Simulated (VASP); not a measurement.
Consider the following.

```yaml
crystal:
  lattice:
    - [0.00000, 1.83991, 1.81272]
    - [1.83991, 0.00000, 1.81272]
    - [1.83991, 1.83991, 0.00000]
  atoms:
    - { symbol: B, position: [0.00000, 0.00000, 0.00000] }
    - { symbol: N, position: [0.25000, 0.25000, 0.25000] }
```

The numbers are results of PBE GGA, VASP's PBE PAW potentials (set 64) (plane waves; VASP 6.6.1), not measurements. Run with 600 eV cut-off, 12×12×12 Γ-centred mesh, Gaussian smearing of 0.050 eV, potentials B N.

Task: Estimate the energy per atom (σ→0), pressure.

Result: 
```yaml
energy per atom (σ→0): -8.720 eV/atom
pressure: -10.80 GPa
```

The compound is BN in the zinc blende structure. This cell was strained or had an atom moved on purpose.
